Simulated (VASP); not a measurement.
# SnGeTe2 (P4/mmm) in VASP: single point with r2SCAN

Aim: the single point of SnGeTe2 with r2SCAN.

Everything below comes from runs of VASP 6.6.1. Logs are shortened: lines on timing, memory, paths and dates and some standing lists are left out, and cuts for length are marked.

**1. The cell of the first run**

Symmetry: P4/mmm, No. 123, tetragonal system. The conventional cell has a = 4.423 Å, b = 4.423 Å, c = 6.262 Å, α = 90.00°, β = 90.00°, γ = 90.00°. Around Ge (site symmetry 4/mmm) lie 6 Te at 3.13 Å. Around Te (site symmetry 4/mmm) lie 4 Sn at 3.13 Å and 2 Ge at 3.13 Å. Te (site symmetry 4/mmm) is surrounded by 4 Ge at 3.13 Å and 2 Sn at 3.13 Å. Sn (site symmetry 4/mmm) is surrounded by 6 Te at 3.13 Å.

The cell was built by a generator and needn't be a form met in nature.

**2. Single point, r2SCAN (hydrostatic strain +1.2%)**

The input, POSCAR:

```
SnGeTe2
1.0
    4.4230228867      0.0000000000      0.0000000000
    0.0000000000      4.4230228867      0.0000000000
    0.0000000000      0.0000000000      6.2617831999
Ge Te Sn
1 2 1
Direct
    0.0000000000      0.0000000000      0.0000000000
    0.0000000000      0.0000000000      0.5000000000
    0.5000000000      0.5000000000      0.0000000000
    0.5000000000      0.5000000000      0.5000000000
```

The input, INCAR.step1:

```
ALGO = Normal
EDIFF = 1E-4
ENCUT = 520
GGA = PE
ISMEAR = -1
LASPH = T
LCHARG = F
LREAL = F
LWAVE = T
NBANDS = 28
NELM = 100
PREC = Accurate
SIGMA = 0.02
```

The input, INCAR.step2:

```
ALGO = Normal
EDIFF = 1E-6
ENCUT = 520
ISIF = 2
ISMEAR = -1
ISTART = 1
LASPH = T
LCHARG = T
LELF = T
LMIXTAU = T
LREAL = F
LVHAR = T
LWAVE = F
METAGGA = R2SCAN
NBANDS = 28
NELM = 100
PREC = Accurate
SIGMA = 0.02
```

The input, KPOINTS:

```
k-points
0
Gamma
  6 6 4
```

Potentials or basis: VASP PAW PBE potentials, release 64 (Ge_d, Te, Sn_d).

Command:

```
$ cat potpaw_PBE.64/Ge_d/POTCAR potpaw_PBE.64/Te/POTCAR potpaw_PBE.64/Sn_d/POTCAR > POTCAR
$ cp INCAR.step1 INCAR
$ mpirun -np 1 vasp_std > vasp.out
$ cp INCAR.step2 INCAR
$ mpirun -np 1 vasp_std > vasp.out
```

OUTCAR:

```text
EDIFF = 1E-6
   ENCUT = 520
   ISIF = 2
   ISMEAR = -1
   ISTART = 1
   LASPH = T
   LREAL = F
   METAGGA = R2SCAN
   NELM = 100
   PREC = Accurate

 ion  position               nearest neighbor table
   1  0.000  0.000  0.000-   3 3.13   3 3.13   3 3.13   3 3.13   2 3.13   2 3.13
   2  0.000  0.000  0.500-   4 3.13   4 3.13   4 3.13   4 3.13   1 3.13   1 3.13
   3  0.500  0.500  0.000-   1 3.13   1 3.13   1 3.13   1 3.13   4 3.13   4 3.13
   4  0.500  0.500  0.500-   2 3.13   2 3.13   2 3.13   2 3.13   3 3.13   3 3.13

  LATTYP: Found a simple tetragonal cell.
 ALAT       =     4.4230228867
 C/A-ratio  =     1.4157248019

  Lattice vectors:

 A1 = (   4.4230228867,   0.0000000000,   0.0000000000)
 A2 = (   0.0000000000,   4.4230228867,   0.0000000000)
 A3 = (   0.0000000000,   0.0000000000,   6.2617831999)

Analysis of symmetry for initial positions (statically):
=====================================================================
 Subroutine PRICEL returns:
 Original cell was already a primitive cell.

 Routine SETGRP: Setting up the symmetry group for a
 simple tetragonal supercell.

 Subroutine GETGRP returns: Found 16 space group operations
 (whereof 16 operations were pure point group operations)
 out of a pool of 16 trial point group operations.

The static configuration has the point symmetry D_4h.

Analysis of symmetry for dynamics (positions and initial velocities):
=====================================================================
 Subroutine PRICEL returns:
 Original cell was already a primitive cell.

 Routine SETGRP: Setting up the symmetry group for a
 simple tetragonal supercell.

 Subroutine GETGRP returns: Found 16 space group operations
 (whereof 16 operations were pure point group operations)
 out of a pool of 16 trial point group operations.

The dynamic configuration has the point symmetry D_4h.

 Subroutine INISYM returns: Found 16 space group operations
 (whereof 16 operations are pure point group operations),
 and found     1 'primitive' translations

----------------------------------------------------------------------------------------

                                     Primitive cell

  volume of cell :     122.5001

  direct lattice vectors                    reciprocal lattice vectors
     4.423022887  0.000000000  0.000000000     0.226089719  0.000000000  0.000000000
     0.000000000  4.423022887  0.000000000     0.000000000  0.226089719  0.000000000
     0.000000000  0.000000000  6.261783200     0.000000000  0.000000000  0.159698918

  length of vectors
     4.423022887  4.423022887  6.261783200     0.226089719  0.226089719  0.159698918

  position of ions in fractional coordinates (direct lattice)
     0.000000000  0.000000000  0.000000000
     0.000000000  0.000000000  0.500000000
     0.500000000  0.500000000  0.000000000
     0.500000000  0.500000000  0.500000000

  ion indices of the primitive-cell ions
   primitive index   ion index
                 1           1
                 2           2
                 3           3
                 4           4

----------------------------------------------------------------------------------------

 KPOINTS: k-points

Automatic generation of k-mesh.
 Grid dimensions read from file:
 generate k-points for:    6    6    4

 Generating k-lattice:

  Cartesian coordinates                     Fractional coordinates (reciprocal lattice)
     0.037681620  0.000000000  0.000000000     0.166666667  0.000000000  0.000000000
     0.000000000  0.037681620  0.000000000     0.000000000  0.166666667  0.000000000
     0.000000000  0.000000000  0.039924729     0.000000000  0.000000000  0.250000000

  Length of vectors
     0.037681620  0.037681620  0.039924729

  Shift w.r.t. Gamma in fractional coordinates (k-lattice)
     0.000000000  0.000000000  0.000000000

 Subroutine IBZKPT returns following result:
 ===========================================

 Found     30 irreducible k-points:

 Following reciprocal coordinates:
            Coordinates               Weight
  0.000000  0.000000  0.000000      1.000000
  0.166667  0.000000  0.000000      4.000000
  0.333333  0.000000  0.000000      4.000000
  0.500000  0.000000  0.000000      2.000000
  0.166667  0.166667  0.000000      4.000000
  0.333333  0.166667  0.000000      8.000000
[... 16 lines left out ...]
  0.333333  0.000000  0.500000      4.000000
  0.500000  0.000000  0.500000      2.000000
 [... further k-points ...]
   k-points           NKPTS =     30   k-points in BZ     NKDIM =     30   number of bands    NBANDS=     28
   number of dos      NEDOS =    301   number of ions     NIONS =      4
   total plane-waves  NPLWV =  62208
   dimension x,y,z NGX =    36 NGY =   36 NGZ =   48
   dimension x,y,z NGXF=    72 NGYF=   72 NGZF=   96
   ions per type =               1   2   1
   NGX,Y,Z   is equivalent  to a cutoff of  13.53, 13.53, 12.74 a.u.
   NGXF,Y,Z  is equivalent  to a cutoff of  27.06, 27.06, 25.49 a.u.
 SYSTEM =  unknown system
   PREC   = accura    normal or accurate (medium, high low for compatibility)
   ISTART =      1    job   : 0-new  1-cont  2-samecut
   ICHARG =      0    charge: 1-file 2-atom 10-const
   ISPIN  =      1    spin polarized calculation?
   LNONCOLLINEAR =      F non collinear calculations
   LSORBIT =      F    spin-orbit coupling
   LASPH  =      T    aspherical Exc in radial PAW
   ENCUT  =  520.0 eV  38.22 Ry    6.18 a.u.   8.22  8.22 11.64*2*pi/ulx,y,z
   NELM   =    100;   NELMIN=  2; NELMDL=  0     # of ELM steps
   EDIFF  = 0.1E-05   stopping-criterion for ELM
   LREAL  =      F    real-space projection
   EDIFFG = 0.1E-04   stopping-criterion for IOM
   NSW    =      0    number of steps for IOM
   IBRION =     -1    ionic relax: 0-MD 1-quasi-New 2-CG
   NFREE  =      0    steps in history (QN), initial steepest desc. (CG)
   ISIF   =      2    stress and relaxation
   ISYM   =      2    0-nonsym 1-usesym 2-fastsym
   POTIM  = 0.5000    time-step for ionic-motion
   TEBEG  =    0.0;   TEEND  =   0.0 temperature during run
   PSTRESS=    0.0 pullay stress
   NELECT =      40.0000    total number of electrons
   NUPDOWN=      -1.0000    fix difference up-down
   EMIN   =  10.00;   EMAX   =-10.00  energy-range for DOS
   EFERMI =   0.00;   METHOD = LEGACY
   ISMEAR =    -1;   SIGMA  =   0.02  broadening in eV -4-tet -1-fermi 0-gaus
   EFERMI_NEDOS =   21; number of points for ismear=-14 and -15
   IALGO  =     38    algorithm
   IMIX   =      4    mixing-type and parameters
     AMIX     =   0.40;   BMIX     =  1.00
     AMIX_MAG =   1.60;   BMIX_MAG =  1.00
  volume/ion in A,a.u.               =      30.63       206.67
  Fermi-wavevector in a.u.,A,eV,Ry     =   1.127326  2.130336 17.291140  1.270863
  Thomas-Fermi vector in A             =   2.264011
   LORBIT       =      0    0 simple, 1 ext, 2 COOP (PROOUT), +10 PAW based schemes
   METAGGA = R2SCAN    functional components
   LHFCALC =     F    Hartree Fock is set to
   AEXX    =    0.0000 exact exchange contribution
   IVDW    =     0    specifies the selected vdW correction
   LEPSILON=     F    determine dielectric tensor
   LRPA    =     F    only Hartree local field effects (RPA)
 non-spin polarized calculation
  energy-cutoff  :      520.00
  volume of cell :      122.50
 maximum number of plane-waves:      3352
 NGX is ok and might be reduce to    36
   NGX = 17   NGY = 17   NGZ = 23

 number of electron      40.0000013 magnetization

 Free energy of the ion-electron system (eV)
  ---------------------------------------------------
  ext. energy  EPLUGINS =         0.00000000
  ---------------------------------------------------
  free energy    TOTEN  =       -89.82862813 eV

  energy without entropy =      -89.82783787  energy(sigma->0) =      -89.82823300

 E-fermi :   6.0180     XC(G=0): -10.0029

 val. band max:        6.0100130134   @ k =   0.5000   0.0000   0.5000
 cond. band min:       6.0271158737   @ k =   0.5000   0.0000   0.5000
 fundamental gap:      0.0171028603
 Fermi energy:         6.0180418345

 k-point     1 :       0.0000    0.0000    0.0000
  band No.  band energies     occupation
      1     -20.1373      2.00000
      2     -20.1351      2.00000
      3     -20.1342      2.00000
      4     -20.1298      2.00000
      5     -20.1298      2.00000
      6     -16.5905      2.00000
[... 20 lines left out ...]
     27      11.3603      0.00000
     28      11.3638      0.00000

 k-point     2 :       0.1667    0.0000    0.0000
  band No.  band energies     occupation
      1     -20.1376      2.00000
      2     -20.1350      2.00000
      3     -20.1339      2.00000
      4     -20.1299      2.00000
      5     -20.1298      2.00000
      6     -16.5892      2.00000
[... 20 lines left out ...]
     27      11.1267      0.00000
     28      11.5610      0.00000

 k-point     3 :       0.3333    0.0000    0.0000
  band No.  band energies     occupation
      1     -20.1382      2.00000
      2     -20.1348      2.00000
      3     -20.1332      2.00000
      4     -20.1301      2.00000
      5     -20.1298      2.00000
      6     -16.5870      2.00000
[... 20 lines left out ...]
     27      11.7400      0.00000
     28      11.7634      0.00000

 k-point     4 :       0.5000    0.0000    0.0000
  band No.  band energies     occupation
      1     -20.1384      2.00000
      2     -20.1347      2.00000
      3     -20.1328      2.00000
      4     -20.1302      2.00000
      5     -20.1297      2.00000
      6     -16.5861      2.00000
[... 578 lines left out ...]
     27      10.4110      0.00000
     28      10.4588      0.00000

 k-point    23 :       0.3333    0.0000    0.5000
  band No.  band energies     occupation
      1     -20.1382      2.00000
      2     -20.1348      2.00000
      3     -20.1331      2.00000
      4     -20.1301      2.00000
      5     -20.1298      2.00000
      6     -16.5861      2.00000
[... 20 lines left out ...]
     27      12.4629      0.00000
     28      12.4701      0.00000

 k-point    24 :       0.5000    0.0000    0.5000
  band No.  band energies     occupation
      1     -20.1385      2.00000
      2     -20.1347      2.00000
      3     -20.1328      2.00000
      4     -20.1302      2.00000
      5     -20.1298      2.00000
      6     -16.5854      2.00000
[... 20 lines left out ...]
     27      14.6846      0.00000
     28      14.7290      0.00000

 [... further k-points ...]
[... 5 lines left out ...]
  --------------------------------------------------------------------------------------
  -------------------------------------------------------------------------------------
  Total       -1.2696235     -1.2696235     -1.2098019      0.0000000     -0.0000000      0.0000000
  in kB      -16.6053917    -16.6053917    -15.8229863      0.0000000     -0.0000000      0.0000000
  external PRESSURE =     -16.3445899 kB  Pullay stress =       0.0000000 kB

 VOLUME and BASIS-vectors are now :
 -----------------------------------------------------------------------------
  energy-cutoff  :      520.00
  volume of cell :      122.50
      direct lattice vectors                 reciprocal lattice vectors
     4.423022887  0.000000000  0.000000000     0.226089719  0.000000000  0.000000000
     0.000000000  4.423022887  0.000000000     0.000000000  0.226089719  0.000000000
     0.000000000  0.000000000  6.261783200     0.000000000  0.000000000  0.159698918

 POSITION                                       TOTAL-FORCE (eV/Angst)
 -----------------------------------------------------------------------------------
      0.00000      0.00000      0.00000         0.000000      0.000000      0.000000
      0.00000      0.00000      3.13089         0.000000      0.000000      0.000000
      2.21151      2.21151      0.00000         0.000000      0.000000      0.000000
      2.21151      2.21151      3.13089         0.000000      0.000000      0.000000
 -----------------------------------------------------------------------------------
    total drift:                                0.000000      0.000000      0.000000

  FREE ENERGIE OF THE ION-ELECTRON SYSTEM (eV)
  ---------------------------------------------------
  free  energy   TOTEN  =       -89.8286281260 eV

  energy  without entropy=      -89.8278378731  energy(sigma->0) =      -89.82823300
```

Wall time 4.8 min (1 thread of Intel Xeon Platinum 8488C (Sapphire Rapids), shared host); peak memory 0.31 GiB.

Results:

```
Free energy            : -89.8286 eV
Pressure               : -1.6 GPa
Band gap on the k mesh : 0.02 eV, direct
```

Stress tensor (GPa, compression positive):
```
-1.66  0.00  0.00
 0.00 -1.66  0.00
 0.00  0.00 -1.58
```

Levels at points of the mesh, in eV from the valence-band top:
```
           k point  band 16  band 17  band 18  band 19  band 20  band 21  band 22  band 23  band 24  band 25
(0.00, 0.00, 0.00)    -3.84    -3.84    -2.20    -2.20    -2.19     2.70     3.21     3.21     3.21     5.12
(0.50, 0.00, 0.00)    -4.14    -2.07    -1.93    -1.38    -0.89     0.50     1.10     1.23     1.35     4.12
(0.50, 0.50, 0.00)    -5.70    -3.87    -3.84    -3.84    -3.80     2.70     2.70     4.40     4.79     4.79
(0.00, 0.00, 0.50)    -3.21    -3.06    -3.06    -2.34    -2.00     1.83     2.31     3.46     3.56     3.56
(0.50, 0.00, 0.50)    -1.84    -1.75    -1.71    -0.74     0.00     0.02     0.12     0.47     0.47     0.53
(0.50, 0.50, 0.50)    -5.06    -4.81    -4.81    -1.13    -0.67     0.47     1.14     5.03     5.03     5.26
```

Caveat: the PAW data sets were made with another functional, which shifts forces and pressure a little; spin-orbit coupling is left out, which moves the levels of the heavy elements. A k mesh can miss the band edges.
